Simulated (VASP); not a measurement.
# Settings for GeHBr: molecular dynamics at constant energy

GeHBr, molecule in box, 3 atoms in the cell. PBE, molecular dynamics; PAW potentials Ge_d, Br, H (PBE set). VASP 6.6.1.

Wanted: spread of the conserved energy within 1 meV/atom.

Ensemble: NVE; Temperature set (K): 600; Hydrogen mass (amu): natural.

POSCAR:
```
GeHBr
1.0
   11.0000000000      0.0000000000      0.0000000000
    0.0000000000     12.0000000000      0.0000000000
    0.0000000000      0.0000000000     11.0000000000
Ge Br H
1 1 1
Direct
    0.5506909100      0.4068708300      0.5165136400
    0.5792545500      0.5966291700      0.5557772700
    0.4231090900      0.4266791700      0.4504045500
```

## Time step (fs)

| Time step (fs) | Spread of the conserved energy (meV/atom) | Time (s) |
|---|---|---|
| 3 | 3.9 | 28 |
| 2 | 1.5 | 34 |
| 1.5 | 0.8 | 39 |
| 1 | 0.4 | 48 |
| 0.75 | 0.2 | 57 |
| 0.5 | 0.1 | 105 |
| 0.25 (reference) | 0.0 | 177 |

Chosen: 1.5, the loosest value from which every tighter one stays within the tolerance.

## All choices together

| Input | Spread of the conserved energy (meV/atom) | Time (s) |
|---|---|---|
| chosen settings | 0.8 | 39 |
| reference settings throughout | 0.0 | 177 |

The tolerance is met.

## The input

INCAR:
```
SYSTEM = GeHBr
GGA = PE ; PREC = Normal
ENCUT = 310 ; EDIFF = 1E-6
NELMIN = 4 ; NELM = 60
ALGO = Normal ; LREAL = Auto
LASPH = .True. ; ISMEAR = 0
SIGMA = 0.05 ; ISYM = 0
LWAVE = .False. ; LCHARG = .False.
IBRION = 0 ; NSW = 27
POTIM = 1.5 ; TEBEG = 600
MDALGO = 1 ; ANDERSEN_PROB = 0.0
ISIF = 0 ; RANDOM_SEED = 8684 0 0
NCORE = 4
```

KPOINTS:
```
k-points
0
Gamma
  1 1 1
```

Commands:
```
cat potpaw_PBE.64/Ge_d/POTCAR potpaw_PBE.64/Br/POTCAR potpaw_PBE.64/H/POTCAR > POTCAR
mpirun -np 4 vasp_gam > vasp.out
```

Limits: 40 fs of 3 atoms are too short for converged averages.

The chosen input took VASP 6.6.1 39 s on 4 cores (Intel Xeon 6975P-C (Granite Rapids)), a shared host.

## An input that fails: time step far too long

It runs to its end, but gives no usable result.

Changed tags against the starting input:
```
- NSW = 80
- POTIM = 0.5
+ NSW = 20
+ POTIM = 5
```
